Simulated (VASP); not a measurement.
# Si7Ge (an interface model) in VASP: single point with HSE06

Aim: the single point of Si7Ge (an interface model) with HSE06.

All numbers are computed with VASP 6.6.1; they aren't measurements. Logs are shortened: lines on timing, memory, paths and dates and some standing lists are left out, and cuts for length are marked.

## 1. The cell of the first run

The cell holds layers of an interface, 8 atoms: a = 4.013 Å, b = 4.013 Å, c = 10.528 Å, α = 90.00°, β = 90.00°, γ = 90.00°.

## 2. Single point, HSE06

File POSCAR:

```
Si7Ge
1.0
    2.8377960000      2.8377960000      0.0000000000
   -2.8377960000      2.8377960000      0.0000000000
    0.0000000000      0.0000000000     10.5277230000
Si Ge
7 1
Direct
    0.0000000000      0.0000000000      0.9996750000
    0.0000000000      0.0000000000      0.4943900000
    0.5000000000      0.0000000000      0.1228680000
    0.5000000000      0.0000000000      0.6183260000
    0.0000000000      0.5000000000      0.3706360000
    0.5000000000      0.5000000000      0.2468700000
    0.5000000000      0.5000000000      0.7415710000
    0.0000000000      0.5000000000      0.8706150000
```

File INCAR.step1:

```
SYSTEM = Si7Ge
ALGO = Normal ; EDIFF = 1E-5
ENCUT = 410 ; GGA = PE
GGA_COMPAT = .FALSE. ; ISIF = 2
ISMEAR = -1 ; LASPH = .TRUE.
LCHARG = .FALSE. ; LREAL = .FALSE.
LWAVE = .TRUE. ; NBANDS = 31
NELM = 120 ; PREC = Accurate
SIGMA = 0.05
```

File INCAR.step2:

```
SYSTEM = Si7Ge
ALGO = Normal ; EDIFF = 1E-6
ENCUT = 410 ; GGA = PE
GGA_COMPAT = .FALSE. ; HFSCREEN = 0.2079
ISIF = 2 ; ISMEAR = -1
ISTART = 1 ; LASPH = .TRUE.
LCHARG = .FALSE. ; LHFCALC = .TRUE.
LREAL = .FALSE. ; LWAVE = .FALSE.
NBANDS = 31 ; NELM = 120
PREC = Accurate ; PRECFOCK = Normal
SIGMA = 0.05
```

File KPOINTS:

```
k-points
0
G
  4 4 1
  0 0 0
```

Potentials or basis: VASP PAW PBE potentials, release 64 (Si, Ge_d).

Run with:

```sh
$ cat potpaw_PBE.64/Si/POTCAR potpaw_PBE.64/Ge_d/POTCAR > POTCAR
$ cp INCAR.step1 INCAR
$ mpirun -np 1 vasp_std > vasp.out
$ cp INCAR.step2 INCAR
$ mpirun -np 1 vasp_std > vasp.out
```

OUTCAR:

```text
SYSTEM = Si7Ge
   EDIFF = 1E-6
   ENCUT = 410
   GGA = PE
   HFSCREEN = 0.2079
   ISIF = 2
   ISMEAR = -1
   ISTART = 1
   LASPH = .TRUE.
   LHFCALC = .TRUE.
   LREAL = .FALSE.
   NELM = 120
   PREC = Accurate
   PRECFOCK = Normal

 ion  position               nearest neighbor table
   1  0.000  0.000  1.000-   3 2.39   3 2.39   8 2.42   8 2.42
   2  0.000  0.000  0.494-   5 2.39   5 2.39   4 2.39   4 2.39
   3  0.500  0.000  0.123-   1 2.39   1 2.39   6 2.39   6 2.39
   4  0.500  0.000  0.618-   7 2.39   7 2.39   2 2.39   2 2.39
   5  0.000  0.500  0.371-   2 2.39   2 2.39   6 2.39   6 2.39
   6  0.500  0.500  0.247-   5 2.39   5 2.39   3 2.39   3 2.39
   7  0.500  0.500  0.742-   4 2.39   4 2.39   8 2.42   8 2.42
   8  0.000  0.500  0.871-   7 2.42   7 2.42   1 2.42   1 2.42

  LATTYP: Found a simple tetragonal cell.
 ALAT       =     4.0132495904
 C/A-ratio  =     2.6232415310

  Lattice vectors:

 A1 = (   2.8377960000,   2.8377960000,   0.0000000000)
 A2 = (  -2.8377960000,   2.8377960000,   0.0000000000)
 A3 = (   0.0000000000,   0.0000000000,  10.5277230000)

Analysis of symmetry for initial positions (statically):
=====================================================================
 Subroutine PRICEL returns:
 Original cell was already a primitive cell.

 Routine SETGRP: Setting up the symmetry group for a
 simple tetragonal supercell.

 Subroutine GETGRP returns: Found  4 space group operations
 (whereof  4 operations were pure point group operations)
 out of a pool of 16 trial point group operations.

The static configuration has the point symmetry C_2v.

Analysis of symmetry for dynamics (positions and initial velocities):
=====================================================================
 Subroutine PRICEL returns:
 Original cell was already a primitive cell.

 Routine SETGRP: Setting up the symmetry group for a
 simple tetragonal supercell.

 Subroutine GETGRP returns: Found  4 space group operations
 (whereof  4 operations were pure point group operations)
 out of a pool of 16 trial point group operations.

The dynamic configuration has the point symmetry C_2v.

 Subroutine INISYM returns: Found  4 space group operations
 (whereof  4 operations are pure point group operations),
 and found     1 'primitive' translations

----------------------------------------------------------------------------------------

                                     Primitive cell

  volume of cell :     169.5613

  direct lattice vectors                    reciprocal lattice vectors
     2.837796000  2.837796000  0.000000000     0.176193074  0.176193074  0.000000000
    -2.837796000  2.837796000  0.000000000    -0.176193074  0.176193074  0.000000000
     0.000000000  0.000000000 10.527723000     0.000000000  0.000000000  0.094987302

  length of vectors
     4.013249590  4.013249590 10.527723000     0.249174635  0.249174635  0.094987302

  position of ions in fractional coordinates (direct lattice)
     0.000000000  0.000000000  0.999675000
     0.000000000  0.000000000  0.494390000
     0.500000000  0.000000000  0.122868000
     0.500000000  0.000000000  0.618326000
     0.000000000  0.500000000  0.370636000
     0.500000000  0.500000000  0.246870000
     0.500000000  0.500000000  0.741571000
     0.000000000  0.500000000  0.870615000

  ion indices of the primitive-cell ions
   primitive index   ion index
                 1           1
                 2           2
                 3           3
                 4           4
                 5           5
                 6           6
                 7           7
                 8           8

----------------------------------------------------------------------------------------

 KPOINTS: k-points

Automatic generation of k-mesh.
 Grid dimensions read from file:
 generate k-points for:    4    4    1

 Generating k-lattice:

  Cartesian coordinates                     Fractional coordinates (reciprocal lattice)
     0.044048268  0.044048268  0.000000000     0.250000000  0.000000000  0.000000000
    -0.044048268  0.044048268  0.000000000     0.000000000  0.250000000  0.000000000
     0.000000000  0.000000000  0.094987302     0.000000000  0.000000000  1.000000000

  Length of vectors
     0.062293659  0.062293659  0.094987302

  Shift w.r.t. Gamma in fractional coordinates (k-lattice)
     0.000000000  0.000000000  0.000000000

 Subroutine IBZKPT returns following result:
 ===========================================

 Found      9 irreducible k-points:

 Following reciprocal coordinates:
            Coordinates               Weight
  0.000000  0.000000  0.000000      1.000000
  0.250000  0.000000  0.000000      2.000000
  0.000000  0.250000  0.000000      2.000000
  0.500000  0.000000  0.000000      1.000000
  0.000000  0.500000  0.000000      1.000000
  0.250000  0.250000  0.000000      4.000000
  0.500000  0.250000  0.000000      2.000000
 -0.250000  0.500000  0.000000      2.000000
  0.500000  0.500000  0.000000      1.000000
   k-points           NKPTS =      9   k-points in BZ     NKDIM =     16   number of bands    NBANDS=     31
   number of dos      NEDOS =    301   number of ions     NIONS =      8
   total plane-waves  NPLWV =  54880
   dimension x,y,z NGX =    28 NGY =   28 NGZ =   70
   dimension x,y,z NGXF=    56 NGYF=   56 NGZF=  140
   ions per type =               7   1
   NGX,Y,Z   is equivalent  to a cutoff of  11.60, 11.60, 11.05 a.u.
   NGXF,Y,Z  is equivalent  to a cutoff of  23.20, 23.20, 22.11 a.u.
 SYSTEM =  Si7Ge
   PREC   = accura    normal or accurate (medium, high low for compatibility)
   ISTART =      1    job   : 0-new  1-cont  2-samecut
   ICHARG =      0    charge: 1-file 2-atom 10-const
   ISPIN  =      1    spin polarized calculation?
   LNONCOLLINEAR =      F non collinear calculations
   LSORBIT =      F    spin-orbit coupling
   LASPH  =      T    aspherical Exc in radial PAW
   ENCUT  =  410.0 eV  30.13 Ry    5.49 a.u.   6.63  6.63 17.38*2*pi/ulx,y,z
   NELM   =    120;   NELMIN=  2; NELMDL=  0     # of ELM steps
   EDIFF  = 0.1E-05   stopping-criterion for ELM
   LREAL  =      F    real-space projection
   EDIFFG = 0.1E-04   stopping-criterion for IOM
   NSW    =      0    number of steps for IOM
   IBRION =     -1    ionic relax: 0-MD 1-quasi-New 2-CG
   NFREE  =      0    steps in history (QN), initial steepest desc. (CG)
   ISIF   =      2    stress and relaxation
   ISYM   =      3    0-nonsym 1-usesym 2-fastsym
   POTIM  = 0.5000    time-step for ionic-motion
   TEBEG  =    0.0;   TEEND  =   0.0 temperature during run
   PSTRESS=    0.0 pullay stress
   NELECT =      42.0000    total number of electrons
   NUPDOWN=      -1.0000    fix difference up-down
   EMIN   =  10.00;   EMAX   =-10.00  energy-range for DOS
   EFERMI =   0.00;   METHOD = LEGACY
   ISMEAR =    -1;   SIGMA  =   0.05  broadening in eV -4-tet -1-fermi 0-gaus
   EFERMI_NEDOS =   21; number of points for ismear=-14 and -15
   IALGO  =     38    algorithm
   IMIX   =      1    mixing-type and parameters
     AMIX     =   0.40;   BMIX     =  1.00
     AMIX_MAG =   1.60;   BMIX_MAG =  1.00
  volume/ion in A,a.u.               =      21.20       143.03
  Fermi-wavevector in a.u.,A,eV,Ry     =   1.028132  1.942888 14.382120  1.057056
  Thomas-Fermi vector in A             =   2.162113
   LORBIT       =      0    0 simple, 1 ext, 2 COOP (PROOUT), +10 PAW based schemes
   GGA     = PE    functional components
   LHFCALC =     T    Hartree Fock is set to
   PRECFOCK=normal    Normal, Fast or Accurate (Low or Medium for compatibility)
   ENCUT4O =  -1.0   cutoff for four orbital integrals eV
   NKREDX  =     1    reduce k-point grid by
   NKREDY  =     1    reduce k-point grid by
   NKREDZ  =     1    reduce k-point grid by
   AEXX    =    0.2500 exact exchange contribution
   HFSCREEN=    0.2079 screening length (either q_TF or 0.3 A-1)
   HFSCREENC=   0.2079 screening length for correlation (either q_TF or 0.3 A-1)
   ENCUTFOCK=  -1.0 apply spherical cutoff to Coloumb kernel
   IVDW    =     0    specifies the selected vdW correction
   LEPSILON=     F    determine dielectric tensor
   LRPA    =     F    only Hartree local field effects (RPA)
 non-spin polarized calculation
  energy-cutoff  :      410.00
  volume of cell :      169.56
 maximum number of plane-waves:      3227
 NGX is ok and might be reduce to    28
  NGX = 20; NGY = 20; NGZ = 54

 number of electron      41.9999992 magnetization

 Free energy of the ion-electron system (eV)
  ---------------------------------------------------
  ext. energy  EPLUGINS =         0.00000000
  ---------------------------------------------------
  free energy    TOTEN  =       -48.78873626 eV

  energy without entropy =      -48.78845853  energy(sigma->0) =      -48.78859739

 E-fermi :   5.6018     XC(G=0):  -7.7799

 val. band max:        5.3135223194   @ k =   0.0000   0.0000   0.0000
 cond. band min:       5.9197971683   @ k =   0.0000   0.0000   0.0000
 fundamental gap:      0.6062748489
 Fermi energy:         5.6018332288

 k-point     1 :       0.0000    0.0000    0.0000
  band No.  band energies     occupation
      1     -22.2211      2.00000
      2     -22.2211      2.00000
      3     -22.2201      2.00000
      4     -22.2036      2.00000
      5     -22.1869      2.00000
      6      -8.1220      2.00000
[... 23 lines left out ...]
     30       8.9502      0.00000
     31       9.0261      0.00000

 k-point     2 :       0.2500    0.0000    0.0000
  band No.  band energies     occupation
      1     -22.2226      2.00000
      2     -22.2210      2.00000
      3     -22.2171      2.00000
      4     -22.2026      2.00000
      5     -22.1876      2.00000
      6      -7.5728      2.00000
[... 230 lines left out ...]
 k-point     9 :       0.5000    0.5000    0.0000
  band No.  band energies     occupation
      1     -22.2236      2.00000
      2     -22.2236      2.00000
      3     -22.2081      2.00000
      4     -22.2001      2.00000
      5     -22.1902      2.00000
      6      -4.3199      2.00000
[... 23 lines left out ...]
     30      11.3262      0.00000
     31      11.3573      0.00000

------------------------ aborting loop because EDIFF is reached ----------------------------------------

  FORCE on cell =-STRESS in cart. coord.  units (eV):
  Direction    XX          YY          ZZ          XY          YZ          ZX
  --------------------------------------------------------------------------------------
  -------------------------------------------------------------------------------------
  Total       -5.7744015     -5.7744015     -0.1696946      0.0053071      0.0000000      0.0000000
  in kB      -54.5620610    -54.5620610     -1.6034371      0.0501461      0.0000000      0.0000000
  external PRESSURE =     -36.9091864 kB  Pullay stress =       0.0000000 kB

 VOLUME and BASIS-vectors are now :
 -----------------------------------------------------------------------------
  energy-cutoff  :      410.00
  volume of cell :      169.56
      direct lattice vectors                 reciprocal lattice vectors
     2.837796000  2.837796000  0.000000000     0.176193074  0.176193074  0.000000000
    -2.837796000  2.837796000  0.000000000    -0.176193074  0.176193074  0.000000000
     0.000000000  0.000000000 10.527723000     0.000000000  0.000000000  0.094987302

 POSITION                                       TOTAL-FORCE (eV/Angst)
 -----------------------------------------------------------------------------------
      0.00000      0.00000     10.52430        -0.000000     -0.000000      0.009301
      0.00000      0.00000      5.20480        -0.000000     -0.000000      0.029313
      1.41890      1.41890      1.29352        -0.000000     -0.000000      0.019668
      1.41890      1.41890      6.50956         0.000000      0.000000     -0.011012
     -1.41890      1.41890      3.90195        -0.000000     -0.000000     -0.001406
      0.00000      2.83780      2.59898        -0.000000     -0.000000     -0.033228
      0.00000      2.83780      7.80705        -0.000000     -0.000000     -0.013984
     -1.41890      1.41890      9.16559         0.000000      0.000000      0.001347
 -----------------------------------------------------------------------------------
    total drift:                               -0.000002      0.000003      0.000471

  FREE ENERGIE OF THE ION-ELECTRON SYSTEM (eV)
  ---------------------------------------------------
  free  energy   TOTEN  =       -48.7887362555 eV

  energy  without entropy=      -48.7884585333  energy(sigma->0) =      -48.78859739
```

Run time: 25 min. Hardware: 1 thread of Intel Xeon Platinum 8124M at 3.00GHz (Skylake/Cascade Lake), shared host; peak memory 0.37 GiB.

Results:

```yaml
Free_energy: -48.7887 eV
Pressure: -3.7 GPa
Largest_force: 0.033 eV/Å
Band_gap_on_the_k_mesh: 0.61 eV, direct
```

Forces on the atoms (eV/Å):
```
Si   0.000  0.000  0.009
Si   0.000  0.000  0.029
Si   0.000  0.000  0.020
Si   0.000  0.000 -0.011
Si   0.000  0.000 -0.001
Si   0.000  0.000 -0.033
Si   0.000  0.000 -0.014
Ge   0.000  0.000  0.001
```

Caveat: the k points lie up to 0.60 Å⁻¹ apart; the PAW data sets were made with another functional, which shifts forces and pressure a little.
